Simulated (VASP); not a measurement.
VASP runs on ZnSe (space group F-43m) share one base input (PBE GGA, plane waves, VASP's PBE PAW potentials (set 64)) and change the settings named in each case.

INCAR:
```
SYSTEM = ZnSe
PREC = Accurate; ENCUT = 300; LREAL = .FALSE.
LASPH = .TRUE.
EDIFF = 1E-6; NELM = 100; ALGO = Normal
LMAXMIX = 4
ISMEAR = -1; SIGMA = 0.02
GGA = PE
ISIF = 2
LWAVE = .FALSE.; LCHARG = .FALSE.
```

**KPOINTS**
```
Automatic mesh
0
Gamma
10 10 10
0 0 0
```

File POSCAR:
```
ZnSe
1.0
  0.0000000000   2.8202650000   2.8202650000
  2.8202650000   0.0000000000   2.8202650000
  2.8202650000   2.8202650000   0.0000000000
Zn Se
1 1
Direct
  0.0000000000   0.0000000000   0.0000000000
  0.7500000000   0.7500000000   0.7500000000
```

POTCAR, in this order: Zn Se (PBE.64 set). Program: vasp_std.

```json
[
 {"change": "base run", "E(σ→0) (eV/atom)": "-3.0043", "pressure (GPa)": "3.25", "gap on the mesh (eV)": "1.34"},
 {"change": "GGA removed, POTCAR Zn Se (LDA.64 set)", "E(σ→0) (eV/atom)": "-3.6806", "pressure (GPa)": "-2.36", "gap on the mesh (eV)": "1.12"},
 {"change": "GGA_COMPAT = .FALSE., LNONCOLLINEAR = .TRUE., LSORBIT = .TRUE., MAGMOM = 0.0 0.0 0.0 0.0 0.0 0.0, program vasp_ncl", "E(σ→0) (eV/atom)": "-3.0155", "pressure (GPa)": "3.26", "gap on the mesh (eV)": "1.22"},
 {"change": "KPOINTS 6×6×6 Γ-centred mesh", "E(σ→0) (eV/atom)": "-3.0014", "pressure (GPa)": "3.28", "gap on the mesh (eV)": "1.34"},
 {"change": "LDAU = .TRUE., LDAUJ = 0 0, LDAUL = 2 -1, LDAUTYPE = 2, LDAUU = 5.0 0", "E(σ→0) (eV/atom)": "-2.8034", "pressure (GPa)": "1.90", "gap on the mesh (eV)": "1.62"}
]
```
 Energies of different potentials or functionals have different zeros.  At 300 eV the pressure can carry a Pulay error.

Left out are runs that ran out of time, are held back, or changed the cell or the kind of run, fixed moments of cells without a moment, rows past the twelfth, gaps on odd meshes, pressures of charged cells and columns that move by less than the noise.

The structure comes from a computed database's ZnSe entry; how it stands against other phases isn't given here. The cell was not relaxed at this level, its lattice was scaled by up to 2.5 %.
